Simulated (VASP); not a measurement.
# PtBr2 (C2/m) in VASP: notebook

Runs on PtBr2. Level: r2SCAN+U. Tasks: single point.

All numbers are computed with VASP 6.6.1; they aren't measurements. Logs are shortened: lines on timing, memory, paths and dates and some standing lists are left out, and cuts for length are marked.

## (1) Starting point

Symmetry: C2/m, No. 12, monoclinic system. Conventional cell: a = 6.951 Å, b = 4.261 Å, c = 4.901 Å, α = 90.00°, β = 90.04°, γ = 90.00°. Pt (site symmetry 2/m) is surrounded by 6 Br at 2.59 to 2.87 Å. Br (site symmetry m) has 3 Pt at 2.59 to 2.87 Å as nearest neighbours.

The cell comes from a database or a generator and needn't be the stable form of this composition.

## (2) Single point, r2SCAN+U, collinear spin, ferromagnetic start

Contents of INCAR:

```
PREC = Accurate ; ENCUT = 520
EDIFF = 1E-6 ; ISMEAR = 0
SIGMA = 0.05 ; LREAL = False
LASPH = True ; NELM = 100
ALGO = Normal ; ISIF = 2
LWAVE = False ; LCHARG = True
ISPIN = 2 ; MAGMOM = 0.5 0 0
LORBIT = 11 ; LMAXMIX = 4
LDAU = True ; LDAUTYPE = 2
LDAUL = 2 -1 ; LDAUU = 4 0
LDAUJ = 0 0 ; LDAUPRINT = 1
METAGGA = R2SCAN ; LMIXTAU = True
LELF = True ; LVHAR = True
NBANDS = 23
```

Contents of KPOINTS:

```
regular mesh
0
Gamma
  5 5 4
```

Contents of POSCAR:

```
PtBr2
1.0
    3.4753837400     -2.1304793700      0.0000000000
    3.4753837400      2.1304793700      0.0000000000
   -0.0034215600      0.0000000000      4.9010198600
Pt Br
1 2
Direct
    0.0000000000      0.0000000000      0.0000000000
    0.6879000000      0.6879000000      0.2889000000
    0.3121000000      0.3121000000      0.7111000000
```

Potentials or basis: VASP PAW PBE potentials, release 64 (Pt, Br).

Started as:

```bash
$ cat potpaw_PBE.64/Pt/POTCAR potpaw_PBE.64/Br/POTCAR > POTCAR
$ mpirun -np 1 vasp_std > vasp.out
```

OUTCAR:

```text
PREC = Accurate
   ENCUT = 520
   EDIFF = 1E-6
   ISMEAR = 0
   LREAL = False
   LASPH = True
   NELM = 100
   ISIF = 2
   ISPIN = 2
   LORBIT = 11
   METAGGA = R2SCAN

 ion  position               nearest neighbor table
   1  0.000  0.000  0.000-   2 2.59   3 2.59   2 2.87   2 2.87   3 2.87   3 2.87
   2  0.688  0.688  0.289-   1 2.59   1 2.87   1 2.87
   3  0.312  0.312  0.711-   1 2.59   1 2.87   1 2.87

  LATTYP: Found a base centered monoclinic cell.
 ALAT       =     6.9507674800
 B/A-ratio  =     0.6130198935
 C/A-ratio  =     0.7051050216
 COS(beta)  =    -0.0006981321

  Lattice vectors:

 A1 = (   3.4753837400,  -2.1304793700,   0.0000000000)
 A2 = (   3.4753837400,   2.1304793700,   0.0000000000)
 A3 = (  -0.0034215600,   0.0000000000,   4.9010198600)

Analysis of symmetry for initial positions (statically):
=====================================================================
 Subroutine PRICEL returns:
 Original cell was already a primitive cell.

 Routine SETGRP: Setting up the symmetry group for a
 base centered monoclinic supercell.

 Subroutine GETGRP returns: Found  4 space group operations
 (whereof  4 operations were pure point group operations)
 out of a pool of  4 trial point group operations.

The static configuration has the point symmetry C_2h.

Analysis of symmetry for dynamics (positions and initial velocities):
=====================================================================
 Subroutine PRICEL returns:
 Original cell was already a primitive cell.

 Routine SETGRP: Setting up the symmetry group for a
 base centered monoclinic supercell.

 Subroutine GETGRP returns: Found  4 space group operations
 (whereof  4 operations were pure point group operations)
 out of a pool of  4 trial point group operations.

The dynamic configuration has the point symmetry C_2h.

Analysis of structural, dynamic, and magnetic symmetry:
=====================================================================
 Subroutine PRICEL returns:
 Original cell was already a primitive cell.

 Routine SETGRP: Setting up the symmetry group for a
 base centered monoclinic supercell.

 Subroutine GETGRP returns: Found  4 space group operations
 (whereof  4 operations were pure point group operations)
 out of a pool of  4 trial point group operations.

The overall configuration has the point symmetry C_2h.

 Subroutine INISYM returns: Found  4 space group operations
 (whereof  4 operations are pure point group operations),
 and found     1 'primitive' translations

----------------------------------------------------------------------------------------

                                     Primitive cell

  volume of cell :      72.5766

  direct lattice vectors                    reciprocal lattice vectors
     3.475383740 -2.130479370  0.000000000     0.143869005 -0.234688966  0.000100440
     3.475383740  2.130479370  0.000000000     0.143869005  0.234688966  0.000100440
    -0.003421560  0.000000000  4.901019860     0.000000000  0.000000000  0.204039165

  length of vectors
     4.076424228  4.076424228  4.901021054     0.275276609  0.275276609  0.204039165

  position of ions in fractional coordinates (direct lattice)
     0.000000000  0.000000000  0.000000000
     0.687900000  0.687900000  0.288900000
     0.312100000  0.312100000  0.711100000

  ion indices of the primitive-cell ions
   primitive index   ion index
                 1           1
                 2           2
                 3           3

----------------------------------------------------------------------------------------

[... 85 lines left out ...]
   EFERMI_NEDOS =   21; number of points for ismear=-14 and -15
   IALGO  =     38    algorithm
   IMIX   =      4    mixing-type and parameters
     AMIX     =   0.40;   BMIX     =  1.00
     AMIX_MAG =   1.60;   BMIX_MAG =  1.00
  volume/ion in A,a.u.               =      24.19       163.26
  Fermi-wavevector in a.u.,A,eV,Ry     =   1.132087  2.139334 17.437506  1.281621
  Thomas-Fermi vector in A             =   2.268787
   LORBIT       =     11    0 simple, 1 ext, 2 COOP (PROOUT), +10 PAW based schemes
 LDA+U is selected, type is set to LDAUTYPE =  2
   angular momentum for each species LDAUL =     2   -1
   U (eV)           for each species LDAUU =   4.0  0.0
   J (eV)           for each species LDAUJ =   0.0  0.0
   METAGGA = R2SCAN    functional components
   LHFCALC =     F    Hartree Fock is set to
   AEXX    =    0.0000 exact exchange contribution
   IVDW    =     0    specifies the selected vdW correction
   LEPSILON=     F    determine dielectric tensor
   LRPA    =     F    only Hartree local field effects (RPA)
 spin polarized calculation
 Gauss-broadening in eV      SIGMA  =   0.05
  energy-cutoff  :      520.00
  volume of cell :       72.58
 maximum number of plane-waves:      1969
 NGX is ok and might be reduce to    30
   NGX = 15   NGY = 15   NGZ = 19

 number of electron      23.9999996 magnetization       0.4079444

 Free energy of the ion-electron system (eV)
  ---------------------------------------------------
  ext. energy  EPLUGINS =         0.00000000
  ---------------------------------------------------
  free energy    TOTEN  =       -81.33881272 eV

  energy without entropy =      -81.33517544  energy(sigma->0) =      -81.33699408

atom =   1  type =  1  l = 2

 onsite density matrix

spin component  1

  0.9543  0.0172  0.0000  0.0000  0.0000
  0.0172  0.9584  0.0000  0.0000  0.0000
  0.0000  0.0000  0.9400 -0.0033  0.0031
  0.0000  0.0000 -0.0033  0.9647 -0.0187
  0.0000  0.0000  0.0031 -0.0187  0.9544

spin component  2

  0.6571 -0.3406  0.0000  0.0000  0.0000
 -0.3406  0.5155  0.0000  0.0000  0.0000
  0.0000  0.0000  0.9332  0.0224 -0.0159
  0.0000  0.0000  0.0224  0.5443  0.2874
  0.0000  0.0000 -0.0159  0.2874  0.7231

 occupancies and eigenvectors

  o =  0.2385  v =  0.0000  0.0000  0.0000  0.0000  0.0000 -0.6310 -0.7757  0.0000  0.0000  0.0000      0.0000  0.0000  0.0000  0.0000  0.0000  0.0000  0.0000  0.0000  0.0000  0.0000
  o =  0.3314  v =  0.0000  0.0000  0.0000  0.0000  0.0000  0.0000  0.0000  0.0456 -0.8045  0.5922      0.0000  0.0000  0.0000  0.0000  0.0000  0.0000  0.0000  0.0000  0.0000  0.0000
  o =  0.9341  v =  0.0000  0.0000  0.0000  0.0000  0.0000  0.0000  0.0000  0.7789 -0.3426 -0.5253      0.0000  0.0000  0.0000  0.0000  0.0000  0.0000  0.0000  0.0000  0.0000  0.0000
  o =  0.9341  v =  0.0000  0.0000  0.0000  0.0000  0.0000 -0.7757  0.6310  0.0000  0.0000  0.0000      0.0000  0.0000  0.0000  0.0000  0.0000  0.0000  0.0000  0.0000  0.0000  0.0000
  o =  0.9351  v =  0.0000  0.0000  0.0000  0.0000  0.0000  0.0000  0.0000 -0.6255 -0.4852 -0.6110      0.0000  0.0000  0.0000  0.0000  0.0000  0.0000  0.0000  0.0000  0.0000  0.0000
  o =  0.9390  v = -0.7481  0.6636  0.0000  0.0000  0.0000  0.0000  0.0000  0.0000  0.0000  0.0000      0.0000  0.0000  0.0000  0.0000  0.0000  0.0000  0.0000  0.0000  0.0000  0.0000
  o =  0.9392  v =  0.0000  0.0000  0.8665 -0.2191 -0.4486  0.0000  0.0000  0.0000  0.0000  0.0000      0.0000  0.0000  0.0000  0.0000  0.0000  0.0000  0.0000  0.0000  0.0000  0.0000
  o =  0.9404  v =  0.0000  0.0000 -0.4864 -0.5731 -0.6595  0.0000  0.0000  0.0000  0.0000  0.0000      0.0000  0.0000  0.0000  0.0000  0.0000  0.0000  0.0000  0.0000  0.0000  0.0000
  o =  0.9737  v =  0.6636  0.7481  0.0000  0.0000  0.0000  0.0000  0.0000  0.0000  0.0000  0.0000      0.0000  0.0000  0.0000  0.0000  0.0000  0.0000  0.0000  0.0000  0.0000  0.0000
  o =  0.9795  v =  0.0000  0.0000 -0.1126  0.7897 -0.6031  0.0000  0.0000  0.0000  0.0000  0.0000      0.0000  0.0000  0.0000  0.0000  0.0000  0.0000  0.0000  0.0000  0.0000  0.0000

 number of electron      23.9999996 magnetization       1.9984937

 Free energy of the ion-electron system (eV)
  ---------------------------------------------------
  ext. energy  EPLUGINS =         0.00000000
  ---------------------------------------------------
  free energy    TOTEN  =       -75.59904590 eV

  energy without entropy =      -75.59904590  energy(sigma->0) =      -75.59904590

 E-fermi :   3.7568     XC(G=0): -10.3594

 val. band max:        3.4938892065   @ k =  -0.4000   0.2000   0.5000
 cond. band min:       4.5744968782   @ k =  -0.2000  -0.2000   0.2500
 fundamental gap:      1.0806076717
 Fermi energy:         3.7567924942

 spin component 1

 k-point     1 :       0.0000    0.0000    0.0000
  band No.  band energies     occupation
      1     -13.0970      1.00000
      2     -11.4393      1.00000
      3      -3.1667      1.00000
      4      -2.8022      1.00000
      5      -2.5359      1.00000
      6      -0.9387      1.00000
[... 1241 lines left out ...]
     22      16.5534      0.00000
     23      16.8524      0.00000

 [... further k-points ...]

------------------------ aborting loop because EDIFF is reached ----------------------------------------

  FORCE on cell =-STRESS in cart. coord.  units (eV):
  Direction    XX          YY          ZZ          XY          YZ          ZX
  --------------------------------------------------------------------------------------
  -------------------------------------------------------------------------------------
  Total       -1.0060794     -0.7276614      1.9710570      0.0000000      0.0000000     -0.3735836
  in kB      -22.2098837    -16.0636175     43.5124172      0.0000000      0.0000000     -8.2471107
  external PRESSURE =       1.7463053 kB  Pullay stress =       0.0000000 kB

 VOLUME and BASIS-vectors are now :
 -----------------------------------------------------------------------------
  energy-cutoff  :      520.00
  volume of cell :       72.58
      direct lattice vectors                 reciprocal lattice vectors
     3.475383740 -2.130479370  0.000000000     0.143869005 -0.234688966  0.000100440
     3.475383740  2.130479370  0.000000000     0.143869005  0.234688966  0.000100440
    -0.003421560  0.000000000  4.901019860     0.000000000  0.000000000  0.204039165

 POSITION                                       TOTAL-FORCE (eV/Angst)
 -----------------------------------------------------------------------------------
      0.00000      0.00000      0.00000         0.000000      0.000000      0.000000
      4.78044      0.00000      1.41590        -0.605285      0.000000     -1.355765
      2.16690      0.00000      3.48512         0.605285      0.000000      1.355765
 -----------------------------------------------------------------------------------
    total drift:                                0.000000      0.000000      0.000000

  FREE ENERGIE OF THE ION-ELECTRON SYSTEM (eV)
  ---------------------------------------------------
  free  energy   TOTEN  =       -75.5990459018 eV

  energy  without entropy=      -75.5990459018  energy(sigma->0) =      -75.59904590

 total charge

# of ion       s       p       d       tot
------------------------------------------
    1        0.459   0.307   8.102   8.868
    2        1.623   3.208   0.032   4.863
    3        1.623   3.208   0.032   4.863
--------------------------------------------------
tot          3.704   6.723   8.167  18.595

 magnetization (x)

# of ion       s       p       d       tot
------------------------------------------
    1        0.033  -0.001   1.397   1.428
    2        0.015   0.226   0.003   0.244
    3        0.015   0.226   0.003   0.244
--------------------------------------------------
tot          0.063   0.450   1.402   1.916
```

Wall time 4.9 min (1 thread of AMD EPYC 9R45 (Zen 5), shared host); peak memory 0.24 GiB.

What came out:

```
Free energy                                           : -75.5990 eV
Pressure                                              : 0.2 GPa
Largest force                                         : 1.485 eV/Å
Band gap on the k mesh                                : 1.08 eV, indirect (least direct gap 1.42 eV)
Net moment                                            : 2.00 μB per cell
Site moments                                          : Pt +1.43; Br +0.24 μB
Valence electrons inside the program's atomic spheres : Pt 8.87; Br 4.86
```

Forces on the atoms (eV/Å):
```
Pt   0.000  0.000  0.000
Br  -0.605  0.000 -1.356
Br   0.605  0.000  1.356
```

Stress tensor (GPa, compression positive):
```
-2.22  0.00 -0.82
 0.00 -1.61  0.00
-0.82  0.00  4.35
```

Levels at points of the mesh, in eV from the valence-band top:
Spin up:
| k point | band 9 | band 10 | band 11 | band 12 | band 13 | band 14 | band 15 | band 16 | band 17 | band 18 |
| --- | --- | --- | --- | --- | --- | --- | --- | --- | --- | --- |
| (0.00, 0.00, 0.00) | -2.40 | -1.80 | -1.67 | -1.07 | -1.01 | 2.01 | 4.72 | 6.99 | 9.12 | 11.03 |
| (0.00, 0.00, 0.50) | -3.05 | -3.01 | -2.76 | -0.46 | -0.29 | 4.16 | 5.21 | 7.10 | 7.67 | 9.25 |
Spin down:
| k point | band 8 | band 9 | band 10 | band 11 | band 12 | band 13 | band 14 | band 15 |
| --- | --- | --- | --- | --- | --- | --- | --- | --- |
| (0.00, 0.00, 0.00) | -2.70 | -2.14 | -1.35 | -0.76 | 1.10 | 1.23 | 2.66 | 4.88 |
| (0.00, 0.00, 0.50) | -2.71 | -2.56 | -2.53 | -2.46 | 2.09 | 2.10 | 4.81 | 5.34 |

Eigenvalues of the final occupation matrices:
| site | spin | trace | eigenvalues |
| --- | --- | --- | --- |
| site 1 d | 1 | 4.77 | 0.94 0.94 0.94 0.97 0.98 |
| site 1 d | 2 | 3.37 | 0.24 0.33 0.93 0.93 0.94 |

Caveat: the PAW data sets were made with another functional, which shifts forces and pressure a little; spin-orbit coupling is left out, which moves the levels of the heavy elements; an odd mesh through Γ misses points on the zone boundary, where band edges often lie.

## (3) Single point, r2SCAN+U, collinear spin, ferromagnetic start

Contents of INCAR:

```
PREC     = Accurate       # precision mode
ENCUT    = 520            # plane-wave cutoff, eV
EDIFF    = 1E-7           # SCF threshold, eV
ISMEAR   = 0              # smearing method
SIGMA    = 0.05           # smearing width, eV
LREAL    = F              # projectors in reciprocal space
LASPH    = T              # aspherical terms in the spheres
NELM     = 60             # most SCF steps
ALGO     = Normal         # electronic algorithm
ISIF     = 2              # what is computed and relaxed
LWAVE    = F              # write WAVECAR
LCHARG   = T              # write CHGCAR
ISPIN    = 2              # spin polarisation
MAGMOM   = 0.5 0 0        # initial moments
LORBIT   = 11             # projections on sites
LMAXMIX  = 4              # l up to which the mixer works
LDAU     = T              # DFT+U
LDAUTYPE = 2            
LDAUL    = 2 -1           # shell
LDAUU    = 4 0            # U, eV
LDAUJ    = 0 0          
LDAUPRINT= 1            
METAGGA  = R2SCAN         # meta-GGA
LMIXTAU  = T            
LELF     = T              # ELF
LVHAR    = T
```

Contents of KPOINTS:

```
Automatic mesh
0
Gamma
  5 5 4
```

POSCAR is that of step 2.

Potentials or basis: VASP PAW PBE potentials, release 64 (Pt, Br).

Started as:

```bash
$ cat potpaw_PBE.64/Pt/POTCAR potpaw_PBE.64/Br/POTCAR > POTCAR
$ mpirun -np 1 vasp_std > vasp.out
```

Run time: 3.8 min. Hardware: 1 thread of AMD EPYC 9R45 (Zen 5), shared host; peak memory 0.22 GiB.

Results (log left out):

- Free energy: -75.5990 eV
- Pressure: 0.2 GPa
- Largest force: 1.485 eV/Å
- Band gap on the k mesh: 1.08 eV, indirect (least direct gap 1.42 eV)
- Net moment: 2.00 μB per cell
- Site moments: Pt +1.43; Br +0.24 μB
- Valence electrons inside the program's atomic spheres: Pt 8.87; Br 4.86

Forces on the atoms (eV/Å):
```
Pt   0.000  0.000  0.000
Br  -0.606  0.000 -1.356
Br   0.606  0.000  1.356
```

Stress tensor (GPa, compression positive):
```
-2.23  0.00 -0.83
 0.00 -1.61  0.00
-0.83  0.00  4.35
```

Levels at points of the mesh, in eV from the valence-band top:
Spin up:
```tsv
k point	band 10	band 11	band 12	band 13	band 14	band 15	band 16
(0.00, 0.00, 0.00)	-1.80	-1.67	-1.07	-1.01	2.01	4.72	6.99
(0.00, 0.00, 0.50)	-3.01	-2.76	-0.46	-0.29	4.16	5.21	7.10
```
Spin down:
| k point | band 9 | band 10 | band 11 | band 12 | band 13 | band 14 |
| --- | --- | --- | --- | --- | --- | --- |
| (0.00, 0.00, 0.00) | -2.14 | -1.35 | -0.76 | 1.10 | 1.23 | 2.66 |
| (0.00, 0.00, 0.50) | -2.56 | -2.52 | -2.46 | 2.09 | 2.10 | 4.81 |

Eigenvalues of the final occupation matrices:
```
    site  spin  trace               eigenvalues
site 1 d     1   4.77  0.94 0.94 0.94 0.97 0.98
site 1 d     2   3.37  0.24 0.33 0.93 0.93 0.94
```

Caveat: the PAW data sets were made with another functional, which shifts forces and pressure a little; spin-orbit coupling is left out, which moves the levels of the heavy elements; an odd mesh through Γ misses points on the zone boundary, where band edges often lie.

(Continued in part 2 of 2.)
